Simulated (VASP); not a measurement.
Here is the system:

```
CeO2
1.0
    0.00000     2.69865     2.69865
    2.69865     0.00000     2.69865
    2.69865     2.69865     0.00000
Ce O
1 2
Direct
  0.00000   0.00000   0.00000
  0.25000   0.25000   0.25000
  0.75000   0.75000   0.75000
```

These are PBEsol GGA, VASP's PBE PAW potentials (set 64) (plane waves; VASP 6.6.1) values and carry that method's errors. Numerical set-up: 600 eV cut-off, 10×10×10 Γ-centred mesh, Gaussian smearing of 0.050 eV, potentials Ce O.

Stress in GPa, positive for a compressed cell; the cube axes lie along x, y and z, and the ions stay on their sites.

```csv
strain,σxx,σyy,σzz
none,0.00,0.00,0.00
"εxx = +0.5 %, εyy = +0.5 %",-2.28,-2.28,-1.06
"εxx = -0.5 %, εyy = -0.5 %",2.40,2.40,1.14
"εxx = +1.0 %, εyy = +1.0 %",-4.47,-4.47,-2.06
"εxx = -1.0 %, εyy = -1.0 %",4.90,4.90,2.36
"εxx = +1.5 %, εyy = +1.5 %",-6.56,-6.56,-2.99
"εxx = -1.5 %, εyy = -1.5 %",7.52,7.52,3.66
"εxx = +2.0 %, εyy = +2.0 %",-8.55,-8.55,-3.86
"εxx = -2.0 %, εyy = -2.0 %",10.26,10.26,5.05
```

Q: Fit C11 and C12 to these rows, and predict the stress for εxx = +2.5 %, εyy = +2.5 %.

A: Least squares on Δσ_i = −C11 ε_i − C12 (ε_j + ε_k) over all components shown gives C11 = 359 GPa and C12 = 111 GPa, and so σxx, σyy, σzz = -11.74, -11.74, -5.55 GPa. The run gave -10.45, -10.45, -4.67 GPa; the difference holds the non-linear terms and numerical noise.

Left out are shears, moved atoms, failed runs and, from the fit, strains over 2.5 %.

The compound is CeO2 in the fluorite structure. The run is not spin-polarised, so no magnetic state was tried.
